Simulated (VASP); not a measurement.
Computed with PBE GGA, VASP's PBE PAW potentials (set 64) (plane waves; VASP).

Input for VASP

**INCAR**
```
SYSTEM=GaZn35O36
PREC=Normal; ENCUT=400; LREAL=Auto
LASPH=.True.; ISYM=0; NELECT=637.0
EDIFF=1E-5; NELM=100; NELMIN=4
ALGO=Fast; LMAXMIX=4
ISMEAR=0; SIGMA=0.05
GGA=PE
ISPIN=2; MAGMOM=72*0.0139; NUPDOWN=1
IBRION=2; NSW=60; ISIF=2
EDIFFG=-0.03
LWAVE=.True.; LCHARG=.False.; LORBIT=10
```

POSCAR:
```
GaZn35O36
1.0
  4.9323206951  -8.5430314022   0.0000000000
  4.9323206951   8.5430314022   0.0000000000
  0.0000000000   0.0000000000  10.5847754187
Zn O Ga
35 36 1
Cartesian
  1.6441052543  -0.9492247621   2.6461938547
  1.6441052543   0.9492247621   0.0000000000
  1.6441052543  -0.9492247621   7.9385815640
  1.6441052543   0.9492247621   5.2923877093
  3.2882105085   1.8984495243   2.6461938547
  3.2882154408   3.7969075916   0.0000000000
  3.2882105085   1.8984495243   7.9385815640
  3.2882154408   3.7969075916   5.2923877093
  4.9323206951   4.7461323537   2.6461938547
  4.9323206951   6.6445818779   0.0000000000
  4.9323206951   4.7461323537   7.9385815640
  4.9323206951   6.6445818779   5.2923877093
  3.2882154408  -3.7969075916   2.6461938547
  3.2882105085  -1.8984495243   0.0000000000
  3.2882154408  -3.7969075916   7.9385815640
  3.2882105085  -1.8984495243   5.2923877093
  4.9323206951  -0.9492333052   2.6461938547
  4.9323206951   0.9492333052   0.0000000000
  4.9323206951  -0.9492333052   7.9385815640
  6.5764308817   1.8984495243   2.6461938547
  6.5764259494   3.7969075916   0.0000000000
  6.5764308817   1.8984495243   7.9385815640
  6.5764259494   3.7969075916   5.2923877093
  4.9323206951  -6.6445818779   2.6461938547
  4.9323206951  -4.7461323537   0.0000000000
  4.9323206951  -6.6445818779   7.9385815640
  4.9323206951  -4.7461323537   5.2923877093
  6.5764259494  -3.7969075916   2.6461938547
  6.5764308817  -1.8984495243   0.0000000000
  6.5764259494  -3.7969075916   7.9385815640
  6.5764308817  -1.8984495243   5.2923877093
  8.2205361359  -0.9492247621   2.6461938547
  8.2205361359   0.9492247621   0.0000000000
  8.2205361359  -0.9492247621   7.9385815640
  8.2205361359   0.9492247621   5.2923877093
  1.6441052543  -0.9492247621   4.6678859596
  1.6441052543   0.9492247621   2.0216921050
  1.6441052543  -0.9492247621   9.9602736690
  1.6441052543   0.9492247621   7.3140798143
  3.2929406041   1.8927171502   4.6207625395
  3.2882154408   3.7969075916   2.0216921050
  3.2882105085   1.8984495243   9.9602736690
  3.2882154408   3.7969075916   7.3140798143
  4.9323206951   4.7461323537   4.6678859596
  4.9323206951   6.6445818779   2.0216921050
  4.9323206951   4.7461323537   9.9602736690
  4.9323206951   6.6445818779   7.3140798143
  3.2882154408  -3.7969075916   4.6678859596
  3.2882105085  -1.8984495243   2.0216921050
  3.2882154408  -3.7969075916   9.9602736690
  3.2882105085  -1.8984495243   7.3140798143
  4.9133460574  -0.9218016313   4.6387989968
  4.9323206951   0.9492333052   2.0216921050
  4.9323206951  -0.9492333052   9.9602736690
  4.9561980596   0.9469010576   7.3344660918
  6.5496138541   1.8559137709   4.6745649529
  6.5764259494   3.7969075916   2.0216921050
  6.5764308817   1.8984495243   9.9602736690
  6.5764259494   3.7969075916   7.3140798143
  4.9323206951  -6.6445818779   4.6678859596
  4.9323206951  -4.7461323537   2.0216921050
  4.9323206951  -6.6445818779   9.9602736690
  4.9323206951  -4.7461323537   7.3140798143
  6.5764259494  -3.7969075916   4.6678859596
  6.5764308817  -1.8984495243   2.0216921050
  6.5764259494  -3.7969075916   9.9602736690
  6.5764308817  -1.8984495243   7.3140798143
  8.2205361359  -0.9492247621   4.6678859596
  8.2205361359   0.9492247621   2.0216921050
  8.2205361359  -0.9492247621   9.9602736690
  8.2205361359   0.9492247621   7.3140798143
  4.9079550309   0.9863442336   5.2849254427
```

KPOINTS:
```
Regular mesh
0
Gamma
  1 1 1
```

POTCAR, in this order: Zn O Ga (PBE.64 set). Program: vasp_gam.

Output

**OSZICAR**
```
...
RMM:   5    -0.325712473607E+03    0.14899E-04   -0.11749E-04  1428   0.228E-02    0.132E-02
RMM:   6    -0.325712476573E+03   -0.29653E-05   -0.32547E-05  1054   0.107E-02
   6 F= -.32571248E+03 E0= -.32569821E+03  d E =-.297379E-02  mag=     1.0000
       N       E                     dE             d eps       ncg     rms          rms(c)
DAV:   1    -0.325712455661E+03    0.17946E-04   -0.47595E-02  1712   0.420E-01    0.463E-02
RMM:   2    -0.325712566087E+03   -0.11043E-03   -0.12674E-03  1536   0.720E-02    0.304E-02
RMM:   3    -0.325712570916E+03   -0.48289E-05   -0.14910E-04  1429   0.263E-02    0.159E-02
RMM:   4    -0.325712569694E+03    0.12215E-05   -0.19579E-05   954   0.964E-03
   7 F= -.32571257E+03 E0= -.32569830E+03  d E =-.306691E-02  mag=     1.0000
       N       E                     dE             d eps       ncg     rms          rms(c)
DAV:   1    -0.325712861372E+03   -0.29046E-03   -0.47202E-01  1592   0.130E+00    0.111E-01
RMM:   2    -0.325713661369E+03   -0.80000E-03   -0.87251E-03  1536   0.181E-01    0.666E-02
RMM:   3    -0.325713702958E+03   -0.41588E-04   -0.10110E-03  1536   0.663E-02    0.373E-02
RMM:   4    -0.325713696931E+03    0.60267E-05   -0.11101E-04  1429   0.242E-02    0.238E-02
RMM:   5    -0.325713693399E+03    0.35316E-05   -0.31778E-05  1052   0.134E-02
   8 F= -.32571369E+03 E0= -.32569942E+03  d E =-.112371E-02  mag=     1.0000
       N       E                     dE             d eps       ncg     rms          rms(c)
DAV:   1    -0.325711937804E+03    0.17591E-02   -0.12706E+00  1584   0.213E+00    0.184E-01
RMM:   2    -0.325714095339E+03   -0.21575E-02   -0.23509E-02  1536   0.296E-01    0.113E-01
RMM:   3    -0.325714210488E+03   -0.11515E-03   -0.27204E-03  1536   0.108E-01    0.609E-02
RMM:   4    -0.325714194876E+03    0.15612E-04   -0.28710E-04  1522   0.379E-02    0.410E-02
RMM:   5    -0.325714185463E+03    0.94125E-05   -0.86263E-05  1379   0.209E-02
   9 F= -.32571419E+03 E0= -.32569991E+03  d E =-.161577E-02  mag=     1.0000
       N       E                     dE             d eps       ncg     rms          rms(c)
DAV:   1    -0.325713682356E+03    0.51252E-03   -0.68338E-01  1600   0.157E+00    0.124E-01
RMM:   2    -0.325714708679E+03   -0.10263E-02   -0.11201E-02  1536   0.209E-01    0.696E-02
RMM:   3    -0.325714767191E+03   -0.58512E-04   -0.13357E-03  1536   0.765E-02    0.394E-02
RMM:   4    -0.325714762084E+03    0.51069E-05   -0.13906E-04  1443   0.262E-02    0.263E-02
RMM:   5    -0.325714758139E+03    0.39451E-05   -0.42460E-05  1124   0.146E-02
  10 F= -.32571476E+03 E0= -.32570048E+03  d E =-.572676E-03  mag=     1.0000
       N       E                     dE             d eps       ncg     rms          rms(c)
DAV:   1    -0.325714735189E+03    0.26895E-04   -0.15299E-02  1728   0.235E-01    0.214E-02
RMM:   2    -0.325714758567E+03   -0.23378E-04   -0.25699E-04  1498   0.320E-02    0.130E-02
RMM:   3    -0.325714760402E+03   -0.18351E-05   -0.32940E-05   995   0.119E-02    0.589E-03
RMM:   4    -0.325714760497E+03   -0.94922E-07   -0.39801E-06   885   0.529E-03
  11 F= -.32571476E+03 E0= -.32570048E+03  d E =-.575034E-03  mag=     1.0000
       N       E                     dE             d eps       ncg     rms          rms(c)
DAV:   1    -0.325714730944E+03    0.29458E-04   -0.27732E-01  1600   0.101E+00    0.894E-02
RMM:   2    -0.325715161708E+03   -0.43076E-03   -0.47609E-03  1536   0.147E-01    0.636E-02
RMM:   3    -0.325715186120E+03   -0.24411E-04   -0.57539E-04  1533   0.525E-02    0.330E-02
RMM:   4    -0.325715182570E+03    0.35500E-05   -0.67134E-05  1388   0.192E-02
  12 F= -.32571518E+03 E0= -.32570091E+03  d E =-.422073E-03  mag=     1.0000
       N       E                     dE             d eps       ncg     rms          rms(c)
DAV:   1    -0.325715180222E+03    0.58981E-05   -0.59708E-04  1688   0.545E-02    0.751E-03
RMM:   2    -0.325715182482E+03   -0.22603E-05   -0.23424E-05   896   0.119E-02    0.347E-03
RMM:   3    -0.325715182583E+03   -0.10160E-06   -0.27813E-06   850   0.474E-03    0.243E-03
RMM:   4    -0.325715182560E+03    0.23734E-07   -0.24288E-07   651   0.147E-03
  13 F= -.32571518E+03 E0= -.32570091E+03  d E =-.422063E-03  mag=     1.0000
       N       E                     dE             d eps       ncg     rms          rms(c)
DAV:   1    -0.325714875048E+03    0.30754E-03   -0.20472E-01  1584   0.861E-01    0.836E-02
RMM:   2    -0.325715284729E+03   -0.40968E-03   -0.44355E-03  1536   0.129E-01    0.515E-02
RMM:   3    -0.325715304908E+03   -0.20179E-04   -0.50420E-04  1523   0.471E-02    0.264E-02
RMM:   4    -0.325715302268E+03    0.26401E-05   -0.57466E-05  1251   0.165E-02
  14 F= -.32571530E+03 E0= -.32570103E+03  d E =-.119708E-03  mag=     1.0000
       N       E                     dE             d eps       ncg     rms          rms(c)
DAV:   1    -0.325715294661E+03    0.10248E-04   -0.20627E-02  1616   0.274E-01    0.237E-02
RMM:   2    -0.325715340571E+03   -0.45910E-04   -0.48887E-04  1526   0.430E-02    0.139E-02
RMM:   3    -0.325715342793E+03   -0.22221E-05   -0.53954E-05  1130   0.157E-02    0.810E-03
RMM:   4    -0.325715342447E+03    0.34588E-06   -0.61527E-06   856   0.643E-03
  15 F= -.32571534E+03 E0= -.32570107E+03  d E =-.159887E-03  mag=     1.0000
       N       E                     dE             d eps       ncg     rms          rms(c)
DAV:   1    -0.325715300489E+03    0.42304E-04   -0.58306E-02  1600   0.463E-01    0.384E-02
RMM:   2    -0.325715402791E+03   -0.10230E-03   -0.11048E-03  1536   0.669E-02    0.234E-02
RMM:   3    -0.325715408878E+03   -0.60873E-05   -0.13187E-04  1421   0.246E-02    0.130E-02
RMM:   4    -0.325715408337E+03    0.54152E-06   -0.14444E-05   910   0.882E-03
  16 F= -.32571541E+03 E0= -.32570114E+03  d E =-.658901E-04  mag=     1.0000
       N       E                     dE             d eps       ncg     rms          rms(c)
DAV:   1    -0.325715407471E+03    0.14080E-05   -0.64825E-05  1648   0.203E-02    0.396E-03
RMM:   2    -0.325715407832E+03   -0.36196E-06   -0.38910E-06   853   0.483E-03    0.163E-03
RMM:   3    -0.325715407846E+03   -0.13635E-07   -0.41853E-07   744   0.190E-03    0.119E-03
RMM:   4    -0.325715407838E+03    0.84838E-08    0.00000E+00   189   0.722E-04
  17 F= -.32571541E+03 E0= -.32570114E+03  d E =-.653907E-04  mag=     1.0000
       N       E                     dE             d eps       ncg     rms          rms(c)
DAV:   1    -0.325715348666E+03    0.59180E-04   -0.42131E-02  1616   0.396E-01    0.347E-02
RMM:   2    -0.325715424819E+03   -0.76152E-04   -0.82470E-04  1536   0.587E-02    0.222E-02
RMM:   3    -0.325715428807E+03   -0.39887E-05   -0.97651E-05  1401   0.216E-02    0.116E-02
RMM:   4    -0.325715428312E+03    0.49535E-06   -0.11036E-05   896   0.763E-03
  18 F= -.32571543E+03 E0= -.32570116E+03  d E =-.204745E-04  mag=     1.0000
       N       E                     dE             d eps       ncg     rms          rms(c)
DAV:   1    -0.325715424012E+03    0.47957E-05   -0.70119E-03  1624   0.162E-01    0.127E-02
RMM:   2    -0.325715438170E+03   -0.14159E-04   -0.15028E-04  1445   0.251E-02    0.785E-03
RMM:   3    -0.325715439001E+03   -0.83097E-06   -0.17635E-05   904   0.931E-03    0.448E-03
RMM:   4    -0.325715438907E+03    0.94369E-07   -0.18041E-06   820   0.385E-03
  19 F= -.32571544E+03 E0= -.32570117E+03  d E =-.310694E-04  mag=     1.0000
       N       E                     dE             d eps       ncg     rms          rms(c)
DAV:   1    -0.325715409090E+03    0.29911E-04   -0.32564E-02  1584   0.347E-01    0.295E-02
RMM:   2    -0.325715469573E+03   -0.60483E-04   -0.64971E-04  1536   0.527E-02    0.186E-02
RMM:   3    -0.325715473594E+03   -0.40211E-05   -0.81023E-05  1337   0.194E-02    0.100E-02
RMM:   4    -0.325715473317E+03    0.27780E-06   -0.88572E-06   896   0.710E-03
  20 F= -.32571547E+03 E0= -.32570121E+03  d E =-.344095E-04  mag=     1.0000
```

**OUTCAR**
```
------------------------ aborting loop because EDIFF is reached ----------------------------------------
  FORCE on cell =-STRESS in cart. coord.  units (eV):
  Direction    XX          YY          ZZ          XY          YZ          ZX
  --------------------------------------------------------------------------------------
  Total      -37.9322580    -37.4128840    -40.4727247      0.0109544     -0.0052363      0.0085830
  in kB      -68.1309313    -67.1980727    -72.6939173      0.0196754     -0.0094051      0.0154161
  external PRESSURE =     -69.3409738 kB  Pullay stress =       0.0000000 kB
  volume of cell :      892.02
      direct lattice vectors                 reciprocal lattice vectors
     4.932320695 -8.543031402  0.000000000     0.101372159 -0.058527234  0.000000000
     4.932320695  8.543031402  0.000000000     0.101372159  0.058527234  0.000000000
     0.000000000  0.000000000 10.584775419     0.000000000  0.000000000  0.094475316
  FREE ENERGIE OF THE ION-ELECTRON SYSTEM (eV)
  ---------------------------------------------------
  free  energy   TOTEN  =      -325.7154733165 eV

  energy  without entropy=     -325.6869367707  energy(sigma->0) =     -325.70120504

 total charge

# of ion       s       p       d       tot
------------------------------------------
    1        0.436   0.451   9.884  10.772
    2        0.436   0.448   9.882  10.766
    3        0.436   0.450   9.884  10.770
    4        0.434   0.442   9.884  10.759
    5        0.436   0.448   9.884  10.769
    6        0.436   0.448   9.882  10.766
    7        0.435   0.445   9.884  10.763
    8        0.434   0.442   9.884  10.760
    9        0.436   0.451   9.884  10.772
   10        0.437   0.451   9.882  10.770
   11        0.436   0.450   9.884  10.770
   12        0.435   0.448   9.885  10.768
   13        0.437   0.452   9.884  10.773
   14        0.436   0.448   9.882  10.766
   15        0.436   0.449   9.884  10.769
   16        0.434   0.442   9.884  10.760
   17        0.436   0.448   9.884  10.769
   18        0.437   0.452   9.884  10.774
   19        0.435   0.444   9.884  10.763
   20        0.436   0.448   9.884  10.769
   21        0.436   0.448   9.882  10.766
   22        0.435   0.444   9.884  10.763
   23        0.434   0.442   9.884  10.760
   24        0.437   0.452   9.884  10.773
   25        0.437   0.451   9.882  10.770
   26        0.436   0.449   9.884  10.769
   27        0.436   0.450   9.886  10.772
   28        0.437   0.452   9.884  10.773
   29        0.436   0.448   9.882  10.766
   30        0.436   0.449   9.884  10.769
   31        0.434   0.442   9.884  10.760
   32        0.436   0.451   9.884  10.772
   33        0.436   0.448   9.882  10.766
   34        0.436   0.450   9.884  10.770
   35        0.434   0.442   9.884  10.759
   36        1.571   3.455   0.000   5.026
   37        1.571   3.452   0.000   5.023
   38        1.571   3.450   0.000   5.021
   39        1.571   3.453   0.000   5.024
   40        1.574   3.451   0.000   5.025
   41        1.571   3.452   0.000   5.023
   42        1.571   3.450   0.000   5.021
   43        1.571   3.453   0.000   5.024
   44        1.571   3.455   0.000   5.026
   45        1.571   3.453   0.000   5.024
   46        1.571   3.450   0.000   5.021
   47        1.571   3.452   0.000   5.023
   48        1.570   3.453   0.000   5.023
   49        1.571   3.452   0.000   5.023
   50        1.571   3.450   0.000   5.021
   51        1.571   3.453   0.000   5.024
   52        1.574   3.451   0.000   5.025
   53        1.571   3.456   0.000   5.027
   54        1.571   3.450   0.000   5.021
   55        1.574   3.451   0.000   5.026
   56        1.574   3.451   0.000   5.025
   57        1.571   3.452   0.000   5.023
   58        1.571   3.450   0.000   5.021
   59        1.571   3.453   0.000   5.024
   60        1.570   3.453   0.000   5.023
   61        1.571   3.453   0.000   5.024
   62        1.571   3.450   0.000   5.021
   63        1.571   3.451   0.000   5.022
   64        1.570   3.453   0.000   5.023
   65        1.571   3.452   0.000   5.023
   66        1.571   3.450   0.000   5.021
   67        1.571   3.453   0.000   5.024
   68        1.571   3.455   0.000   5.026
   69        1.571   3.452   0.000   5.023
   70        1.571   3.450   0.000   5.021
   71        1.571   3.453   0.000   5.024
   72        0.929   1.237   0.417   2.583
--------------------------------------------------
tot         72.738 141.194 346.343 560.275

 magnetization (x)

# of ion       s       p       d       tot
------------------------------------------
    1       -0.001   0.000   0.009   0.008
    2       -0.001  -0.000   0.010   0.009
    3       -0.001  -0.000   0.008   0.007
    4       -0.000  -0.000   0.004   0.003
    5       -0.001   0.000   0.007   0.006
    6       -0.001  -0.000   0.011   0.009
    7       -0.001  -0.000   0.005   0.004
    8       -0.001  -0.000   0.004   0.003
    9       -0.001   0.000   0.009   0.008
...
```
(Selected blocks of OUTCAR.)

File CONTCAR:
```
GaZn35O36
   1.00000000000000
     4.9323206950999996   -8.5430314022000005    0.0000000000000000
     4.9323206950999996    8.5430314022000005    0.0000000000000000
     0.0000000000000000    0.0000000000000000   10.5847754186999996
  Zn              O               Ga
    35    36     1
Direct
     0.2218990044588959    0.1104949328924436    0.2501231626558493
     0.1110989059540840    0.2220940245718470    0.0007175943271165
     0.2219428658872978    0.1105839213564785    0.7510595884666460
     0.1094329606816647    0.2187753458901076    0.5013322640446576
     0.2216201133403653    0.4441737082064228    0.2479851785964977
     0.1110869724131000    0.5556778137915417    0.0006985656772458
     0.2191158949304296    0.4429311746577922    0.7512602549206527
     0.1093212509718361    0.5573290373751706    0.5013516918072629
     0.2218914566038710    0.7780196470872434    0.2501311963787998
     0.1111275772722703    0.8888966639966278    0.0003210726128655
     0.2219621146270059    0.7780443279787246    0.7510876622585287
     0.1108973280334180    0.8887755660264840    0.5006633341466351
     0.5561884396794960    0.1114112356175586    0.2499004679973007
     0.4443454029594487    0.2220778416873407    0.0007658744666378
     0.5555726227923572    0.1110972678660495    0.7510839342191301
     0.4424033902910410    0.2186212659269548    0.5014114196611488
     0.5556545610984189    0.4440891935495648    0.2480568507014192
     0.4444155969719423    0.5555448354867729    0.0011701575955471
     0.5569320967651128    0.4429263690231062    0.7512802148524661
     0.5557262587353887    0.7781514784150906    0.2480734520446931
     0.4443859007413955    0.8889024537169236    0.0008290270785686
     0.5569318500963539    0.7805961956564293    0.7512770663793973
     0.4423885748524110    0.8903577003764395    0.5014041377936049
     0.8885694484359089    0.1113321142086285    0.2498695797966962
     0.7778152113398158    0.2222325015465248    0.0001800300364819
     0.8888433087744990    0.1110706777238272    0.7510341795814761
     0.7777161568548726    0.2221633414604877    0.5017847863421899
     0.8884980388623099    0.4438369677316337    0.2498229216336671
     0.7778661675326763    0.5556638957885411    0.0007837435366423
     0.8888083743621579    0.4444133643907530    0.7510295060412865
     0.7809789895070571    0.5572471101383791    0.5013982083756003
     0.8894753676738830    0.7780138117476009    0.2501587711133997
     0.7778719237558149    0.8888748771948727    0.0008043398181671
     0.8893816081053143    0.7780327985620598    0.7511118053117368
     0.7810268491103138    0.8903274485793344    0.5013906888553682
     0.2222274938261205    0.1113194117670935    0.4396235817167063
     0.1112849725221692    0.2227606722622934    0.1909582299929345
     0.2223802462147776    0.1113707827854493    0.9405632692643043
     0.1113652546306160    0.2224247674136502    0.6900191161648919
     0.2317538847993575    0.4493309707113281    0.4428581693690694
     0.1112180765707136    0.5551930781980227    0.1909373427906332
     0.2230884553737353    0.4449016442159488    0.9396003403934475
     0.1113410413559392    0.5556954744308279    0.6900303884846449
     0.2222158865500735    0.7775331807497784    0.4396263120471172
     0.1110860588684309    0.8888601312250373    0.1899083512390032
     0.2224071087637138    0.7776806360860595    0.9405848524012459
     0.1110659186983287    0.8888713136334835    0.6902142003345331
     0.5558398408013815    0.1111970882695004    0.4398568962902383
     0.4447624864515941    0.2227189764956372    0.1909851967828676
     0.5553173467191599    0.1109557913408868    0.9406236269218080
     0.4443230448158919    0.2223885685315706    0.6900881789859064
     0.5504937969083269    0.4490642854454610    0.4429389901537619
     0.4443293145785420    0.5554850600959744    0.1915118075210794
     0.5551006048908826    0.4448635711006577    0.9396257459580971
     0.4443025509923652    0.5554845962086528    0.6811205559086358
     0.5504753694778033    0.7679483400569813    0.4429582627814349
     0.4447768760406714    0.8886581922366382    0.1910484990887490
     0.5551015407565657    0.7768617861230137    0.9396298089618803
     0.4443152036294518    0.8885646836263855    0.6900733098980441
     0.8885778598739600    0.1111608571871659    0.4398285795917152
     0.7777895283615394    0.2222060049852061    0.1897618458564768
     0.8890170261281839    0.1109410373810455    0.9405775891419181
     0.7777600296835978    0.2222136786703110    0.6909198789745353
     0.8885184676675962    0.4439506609721245    0.4397999564933608
     0.7770820335374252    0.5551557159541218    0.1910076360121064
     0.8890059398509514    0.4447152551850102    0.9405675614080892
     0.7774778594032237    0.5556703956983818    0.6900691589154931
     0.8884050678652615    0.7774684499549981    0.4396416008076824
     0.7771455839305137    0.8885972257055600    0.1910291194809435
     0.8886376451988287    0.7776332719225317    0.9406214114126660
     0.7774744030537700    0.8885014417180758    0.6900697479654877
     0.4443155967363048    0.5554760914293830    0.5000201513631852
```

At this cut-off the stress carries a Pulay error, which pulls relaxed volumes low. The cell is charged, with a uniform compensating background, so its total energy and pressure can't be compared directly with those of a neutral cell. The supercell is sampled at Γ alone, which is coarse: total energies, pressure and levels can be off, energies of defects by several tenths of an eV.

The cell is a supercell with a defect, built from ZnO (wurtzite): Ga_Zn, charge +2. Ga on a Zn site is a single donor, whose usual charge is +1. The further electron is taken from the valence band here: the hole and its moment are spread over the oxygen atoms of the whole cell, with almost none on Ga, so this isn't a localised +2 state of the defect.
